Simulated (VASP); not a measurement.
Energy against volume of Cu3Au (L1_2). Computed with revPBE GGA, VASP's PBE PAW potentials (set 64) (plane waves; VASP). Run with 520 eV cut-off, 8×8×8 Γ-centred mesh, first-order Methfessel-Paxton smearing of 0.10 eV, potentials Cu Au.

| V (Å³/atom) | E (eV/atom) |
|---|---|
| 13.439 | -3.23792 |
| 13.855 | -3.24439 |
| 14.270 | -3.24074 |
| 14.686 | -3.22872 |

Problem. Fit these four points and predict the energy of the run at 13.023 Å³/atom.

Solution. A cubic in V^(−2/3), the third-order Birch-Murnaghan form, passes through the four points with V0 = 13.90 Å³/atom and B0 = 127 GPa, and gives -3.2192 eV/atom there. The run gave -3.2192 eV/atom, -0.0 meV/atom from the fit; all five points give B0 = 127 GPa.

The compound is Cu3Au in the L1_2 structure. It was relaxed first, which changed the volume by +5 %.
